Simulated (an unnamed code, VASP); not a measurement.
## GeN: VASP beside the unnamed code

Wanted: the spread between two codes on one cell, functional and k mesh. The cell is generated by rule, not measured, and may not be a known phase. The cell is taken from a series of runs on this material, whose earlier steps may have relaxed, scaled, displaced or heated it; both programs get it as it stands.

Main program and level: unnamed code; plane waves, with VASP 6.6.1 beside it; PBE.

The structure was built from a prototype and need not be the compound's stable phase.

## Step 1: The starting structure

Symmetry: Fm-3m, No. 225, cubic system. The conventional cell has a = 4.664 Å, b = 4.664 Å, c = 4.664 Å, α = 90.00°, β = 90.00°, γ = 90.00°. Nearest to Ge lie 6 N at 2.33 Å. Nearest to N lie 6 Ge at 2.33 Å. Farther neighbours and most contacts between anions are not listed.

## Step 2: VASP: single point, PBE

A single point takes one fixed geometry, so differences don't come from the geometry; what else differs is listed under the comparison.

Lines of VASP's logs that name or quote its potential files are left out.

The input, INCAR:

```
SYSTEM = GeN
PREC = Accurate
ENCUT = 600
EDIFF = 1E-06
NELM = 120
ISMEAR = 0
SIGMA = 0.1
LREAL = .FALSE.
ALGO = Normal
GGA = PE
NBANDS = 15
LORBIT = 11
LWAVE = .FALSE.
LCHARG = .FALSE.
ISIF = 2
LASPH = .TRUE.
GGA_COMPAT = .FALSE.
```

The input, POSCAR:

```
GeN
1.0
    0.0000000000      2.3319800000      2.3319800000
    2.3319800000      0.0000000000      2.3319800000
    2.3319800000      2.3319800000      0.0000000000
Ge N
1 1
Direct
    0.0000000000      0.0000000000      0.0000000000
    0.5000000000      0.5000000000      0.5000000000
```

The input, KPOINTS:

```
Automatic mesh
0
Gamma
6 6 6
0 0 0
```

The projector-augmented-wave data sets are Ge_d and N (PBE family, release 64).

The run is started by

```bash
mpirun -np 1 vasp_std
```

Numbers of over 12 decimals in the logs are rounded to 6 here.

Output:

```text
[banner, memory and clock lines left out]
running    1 mpi-ranks, on    1 nodes
 distrk:  each k-point on    1 cores,    1 groups
 distr:  one band on    1 cores,    1 groups

 POSCAR found type information on POSCAR GeN
 POSCAR found :  2 types and       2 ions
 LDA part: xc-table for (Slater+PW92), standard interpolation
 POSCAR, INCAR and KPOINTS ok, starting setup
 FFT: planning ... GRIDC
 FFT: planning ... GRID_SOFT
 FFT: planning ... GRID
 WAVECAR not read
 entering main loop
       N       E                     dE             d eps       ncg     rms          rms(c)
DAV:   1     0.114553174684E+03    0.11455E+03   -0.10380E+04   517   0.357E+03
DAV:   2    -0.799384358751E+00   -0.11535E+03   -0.11024E+03   550   0.538E+02
DAV:   3    -0.122563788100E+02   -0.11457E+02   -0.11339E+02   536   0.107E+02
DAV:   4    -0.125002759243E+02   -0.24390E+00   -0.24380E+00   606   0.171E+01
DAV:   5    -0.125033479402E+02   -0.30720E-02   -0.30720E-02   585   0.205E+00    0.604E+00
DAV:   6    -0.113918013445E+02    0.11115E+01   -0.56127E+00   648   0.212E+01    0.261E+00
DAV:   7    -0.113472700859E+02    0.44531E-01   -0.34390E-01   551   0.540E+00    0.125E+00
DAV:   8    -0.113437078086E+02    0.35623E-02   -0.47385E-02   501   0.250E+00    0.477E-01
DAV:   9    -0.113421594099E+02    0.15484E-02   -0.34309E-03   585   0.702E-01    0.132E-01
DAV:  10    -0.113423153210E+02   -0.15591E-03   -0.21923E-04   522   0.121E-01    0.469E-02
DAV:  11    -0.113423043404E+02    0.10981E-04   -0.15501E-05   606   0.422E-02    0.108E-02
DAV:  12    -0.113423047691E+02   -0.42866E-06   -0.35965E-06   564   0.274E-02
   1 F= -.11342305E+02 E0= -.11337511E+02  d E =-.958848E-02
```

OUTCAR, selected parts (step 2):

```text
ion  position               nearest neighbor table
   1  0.000  0.000  0.000-   2 2.33   2 2.33   2 2.33   2 2.33   2 2.33   2 2.33
   2  0.500  0.500  0.500-   1 2.33   1 2.33   1 2.33   1 2.33   1 2.33   1 2.33

  LATTYP: Found a face centered cubic cell.
 ALAT       =     4.6639600000

 Subroutine GETGRP returns: Found 48 space group operations
 (whereof 48 operations were pure point group operations)

The static configuration has the point symmetry O_h .

 Found     16 irreducible k-points:

   k-points           NKPTS =     16   k-points in BZ     NKDIM =     16   number of bands    NBANDS=     15

   dimension x,y,z NGX =    28 NGY =   28 NGZ =   28
   dimension x,y,z NGXF=    56 NGYF=   56 NGZF=   56

   ENCUT  =  600.0 eV  44.10 Ry    6.64 a.u.   6.59  6.59  6.59*2*pi/ulx,y,z

   NELECT =      19.0000    total number of electrons

 k-points in reciprocal lattice and weights: Automatic mesh
   0.00000000  0.00000000  0.00000000       0.005
   0.16666667  0.00000000  0.00000000       0.037
   0.33333333  0.00000000  0.00000000       0.037
   0.50000000  0.00000000  0.00000000       0.019
   0.16666667  0.16666667  0.00000000       0.028
   0.33333333  0.16666667  0.00000000       0.111
   0.50000000  0.16666667  0.00000000       0.111
  -0.33333333  0.16666667  0.00000000       0.111
  -0.16666667  0.16666667  0.00000000       0.056
[...]
-0.33333333  0.33333333  0.16666667       0.111
  -0.33333333  0.50000000  0.16666667       0.056

 average (electrostatic) potential at core
       1 -72.9979       2 -62.3934

 E-fermi :   6.8681

 k-point     1 :       0.0000    0.0000    0.0000
  band No.  band energies     occupation
    ...
      6     -10.0265      2.00000
      7       2.9040      2.00000
      8       4.7965      2.00000
      9       4.7965      2.00000
     10       4.7965      2.00000
     11      14.8207      0.00000
     12      14.8207      0.00000
     13      14.8207      0.00000
     14      17.4270      0.00000
     15      17.4270      0.00000

 k-point     2 :       0.1667    0.0000    0.0000
  band No.  band energies     occupation
    ...
      6      -9.6104      2.00000
      7       0.9960      2.00000
      8       4.7986      2.00000
      9       4.7986      2.00000
     10       6.1785      2.00000
     11      12.6117      0.00000
     12      13.3640      0.00000
     13      13.3640      0.00000
     14      17.0284      0.00000
     15      18.5385      0.00000

 k-point     3 :       0.3333    0.0000    0.0000
  band No.  band energies     occupation
    ...
      5     -18.2397      2.00000
      6      -8.5049      2.00000
      7      -1.6412      2.00000
      8       4.8486      2.00000
      9       4.8486      2.00000
     10       7.3768      0.00000
     11      10.3819      0.00000
     12      11.4851      0.00000
     13      11.4851      0.00000
     14      17.4101      0.00000
    ...

  Total       -2.1687800     -2.1687800     -2.1687800     -0.0000000      0.0000000     -0.0000000
  in kB     -137.0003311   -137.0003311   -137.0003311     -0.0000000      0.0000000     -0.0000000
  external PRESSURE =    -137.0003311 kB  Pullay stress =       0.0000000 kB

  energy-cutoff  :      600.00
  volume of cell :       25.36
      direct lattice vectors                 reciprocal lattice vectors
     0.000000000  2.331980000  2.331980000    -0.214410072  0.214410072  0.214410072
     2.331980000  0.000000000  2.331980000     0.214410072 -0.214410072  0.214410072
     2.331980000  2.331980000  0.000000000     0.214410072  0.214410072 -0.214410072

 POSITION                                       TOTAL-FORCE (eV/Angst)
 -----------------------------------------------------------------------------------
      0.00000      0.00000      0.00000        -0.000000      0.000000     -0.000000
      2.33198      2.33198      2.33198         0.000000     -0.000000      0.000000
 -----------------------------------------------------------------------------------
    total drift:                                0.000000      0.000000      0.000000

  FREE ENERGIE OF THE ION-ELECTRON SYSTEM (eV)
  ---------------------------------------------------
  free  energy   TOTEN  =       -11.3423047691 eV

  energy  without entropy=      -11.3327162894  energy(sigma->0) =      -11.33751053

 total charge
# of ion       s       p       d       tot
------------------------------------------
    1        1.234   0.745  10.083  12.062
    2        1.290   2.230   0.000   3.520
--------------------------------------------------
tot          2.524   2.975  10.083  15.582

[... 3 further parts left out ...]
```

The run ends at a pressure of -13.70 GPa.

## Step 3: unnamed code: single point, PBE

The unnamed code runs on its default PAW (the set named soft_2) files.

The same cell, functional, mesh and smearing now go to the unnamed code, which takes its cutoff from its data sets.

The input, input.yaml:

```yaml
crystal:
  lattice:
    - [0.0, 2.33198, 2.33198]
    - [2.33198, 0.0, 2.33198]
    - [2.33198, 2.33198, 0.0]
  atoms:
    - { symbol: Ge, position: [0.0, 0.0, 0.0] }
    - { symbol: "N", position: [0.5, 0.5, 0.5] }
kpoints:
  mp_grid: { grid: [6, 6, 6] }
hamiltonian:
  xc: pbe
scf:
  occupations: { method: gaussian, width: 0.1 }
output:
  forces: true
  stress: true
  eigenvalues: true
```

The run is started by

```bash
dft run input.yaml --threads 4 --pin off --max-ram 8192MiB --backend cpu --events-out ev --progress --plain --runs-dir out
```

Output:

```text
Engine: dft, aarch64-unknown-linux-gnu
Pseudopotentials: kind: paw
Pseudopotential: Ge, paw, valence charge 14, recommended cutoff 420 eV (normal), Ge.paw
Pseudopotential: N, paw, valence charge 5, recommended cutoff 420 eV (normal), N.paw
Functional definition: PBE
  parameter kappa = 0.804
  parameter beta = 0.066725
  exchange = pbe_x(kappa = kappa, mu = beta*pi^2/3)
  correlation = pbe_c(beta = beta)
Crystal: 2 atoms, lattice volume = 25.363 Å³
Basis set: ecut = 420 eV, 531 PW (Γ), exchange–correlation on 48×48×48 points (8 copies of the dense FFT grid, shifted against one another)
Bands: 14, of which v1, the nominal top of the filled ones, is band 10 counted from 1 (9 counted from 0)
Symmetry: 48 space group operations
Space group: Fm-3m (ITA 225), of the structure as read, at distance tolerance 2.9e-5 Å
k-points: 16 of 216
Non-local potential: Ge, projectors of the file, l = 0: 2, l = 1: 2, l = 2: 3, l = 3: 1
Non-local potential: N, projectors of the file, l = 0: 2, l = 1: 2, l = 2: 1
PAW form: soft (Blöchl's): semilocal exchange-correlation on the pseudo side does not see the compensation charge
PAW one-centre angular grid: Ge, 590 points (default); XC on 64 Gauss nodes
PAW one-centre angular grid: N, 110 points (default); XC on 64 Gauss nodes
Initial density: superposition of atomic densities (neutral atoms: chi_scale 0, normalization atom), corrected by the library's trained network
Initial wavefunctions: pseudopotential atomic-orbital guess
Functional: x = pbe(κ = 0.804, μ = 0.219515), c = pbe(β = 0.066725)
SCF iter   1: F=—  HF=-4677.426496 eV  |F-HF|=—  |Δ(HF+E_count)|=         —  Δρ=1.19e-3  dr2=2.15e-4  ethr=1.77e-3  ⟨swp⟩=5.1  Hψ=1051  notcnv=0
preconditioner: auto → none  [metal: Δε(μ)=0.026 eV  Ē_g=22.272 eV  σ=0.100 eV  W_gap=0.14  n_scr=8 (ndim 8)  ℏωp=32.1 eV  f_vac=0.000  D(μ)=1.90/eV (n_scr^D=14)  sad-step TF]
SCF iter   2: F=—  HF=-4677.426291 eV  |F-HF|=—  |Δ(HF+E_count)|=   2.06e-4  Δρ=7.54e-4  dr2=9.95e-5  ethr=1.13e-6  ⟨swp⟩=2.1  Hψ=428  notcnv=0
SCF iter   3: F=—  HF=-4677.426337 eV  |F-HF|=—  |Δ(HF+E_count)|=   4.65e-5  Δρ=1.23e-4  dr2=3.69e-6  ethr=5.24e-7  ⟨swp⟩=2.4  Hψ=294  notcnv=0
SCF iter   4: F=—  HF=-4677.426335 eV  |F-HF|=—  |Δ(HF+E_count)|=   2.21e-6  Δρ=5.39e-5  dr2=5.55e-7  ethr=1.94e-8  ⟨swp⟩=2.1  Hψ=360  notcnv=0
iter 5 did not close the SCF: its close was put off for the readings that it lacked (scf_convergence_deferred on its scf_iter line)
SCF iter   5: F=-4677.426335 eV  HF=-4677.426335 eV  |F-HF|=5.12e-8  |Δ(HF+E_count)|=   1.98e-7  Δρ=1.23e-5  dr2=9.20e-9  ethr=2.92e-9  ⟨swp⟩=2.0  Hψ=368  notcnv=0
SCF iter   6: F=-4677.426335 eV  HF=-4677.426335 eV  |F-HF|=8.46e-10  |Δ(HF+E_count)|=   5.32e-8  Δρ=1.54e-6  dr2=1.95e-10  ethr=4.84e-11  ⟨swp⟩=2.2  Hψ=651  notcnv=0
SCF 1 converged in 6 iterations: F = -4677.426335 eV  dr2 = 1.95e-10
  greatest PAW one-centre occupation: 0.999 electrons in one spin orbital (limit 2), on the Ge atom at site 0 (counted from 0), in its partial waves of l = 2
SCF converged after 6 iterations
Free energy (F): -4677.426335 eV
Harris-Foulkes:  -4677.426335 eV  (|F-HF|=8.46e-10)
Internal energy: -4677.416772 eV  (E = F + TS)
E sigma→0 (E₀):  -4677.421553 eV
Entropy (-TS):   -0.009564 eV (-4.782 meV/atom)
Fermi energy:    10.937262 eV
--- Per-component energies (eV) ---
  E_band       = -105.073688
  E_kinetic    = 234.024227
  E_local      = -2255.770277  (includes V_loc(G=0)·N_el)
  E_nonlocal   = 461.700157
  E_hartree    = 959.348546
  E_xc         = -133.835341
  E_vxc        = -138.494020  (∫ρ·V_xc dr)
  E_paw        = -2143.195951  (= ΣΔE_a)
  E_vpaw       = -325.231461  (= ΣTr[D̂ρ^β])
  E_aug_tail   = 0.000679  (compensation charges beyond the density's cutoff)
  E_ewald      = -1799.688811
  E_smearing   = -0.009564  (= −TS)
  E_closure    = 0.000000  (closes the sum)
  Σ components = -4677.426335   (vs F -4677.426335, Δ=0.00e0)
--- Forces (eV/Å), atoms counted from 1 ---
  atom   1  Ge    -0.00000000    -0.00000000     0.00000000
  atom   2  N      0.00000000    -0.00000000     0.00000000
  max |Σ_I F_I| component: 8.55e-30 eV/Å
--- Stress (GPa, compression-positive) ---
      -13.602878      -0.000000       0.000000
        0.000000     -13.602878      -0.000000
       -0.000000       0.000000     -13.602878
  P = ⅓ Tr σ = -13.6029 GPa (-136.029 kbar)
--- Band table (eV; the first three rows and the last of 16) ---
  k-point 0: bands = [... 6 lower, 6.9707, 8.8624, 8.8624, 8.8624, 18.8887, 18.8887, 18.8887, 21.4593]
  k-point 1: bands = [... 6 lower, 5.0630, 8.8652, 8.8652, 10.2456, 16.6801, 17.4326, 17.4326, 21.0743]
  k-point 2: bands = [... 6 lower, 2.4265, 8.9159, 8.9159, 11.4447, 14.4513, 15.5567, 15.5567, 21.4529]
  k-point 15: bands = [... 6 lower, 3.6711, 4.2513, 5.7544, 9.9822, 16.1251, 16.7690, 17.5404, 20.8086]
```

Wall time 0.26 s (4 threads of Arm Neoverse V2, shared host); peak memory 0.27 GiB.

The run ends at a pressure of -13.60 GPa.

## Step 4: Comparison

Known differences besides the potentials themselves: the cutoff is 420 eV in the unnamed code and 600 eV in VASP. Total energies have different zeros and are not compared.

Both answers:

| quantity | unnamed code | VASP | difference |
| --- | --- | --- | --- |
| pressure (GPa) | -13.60 | -13.70 | +0.10 |

## Step 5: Results

```yaml
difference_in_pressure_single_point_pbe: 0.097 GPa
```

**Reading.** The difference in pressure is 0.097 GPa (single point, PBE), within the 1 GPa picked in this series as the mark of a large difference. How closely two codes agree says nothing of how well the functional describes the real material.

[Lines on the potential files, build, host, timing and source positions are cut from VASP's logs without a mark.]

[Logs are printed without paths, hosts, clocks, repeated set-up lines and the standing remarks that a program may print on its own settings, such as how far it seeks lower states.]

[Hosts, paths, dates, database ids (printed as entryN), source tags and the programs' standing remarks are cut or masked in the printed files.]

[VASP runs that did not converge can be left out without a line of their own.]
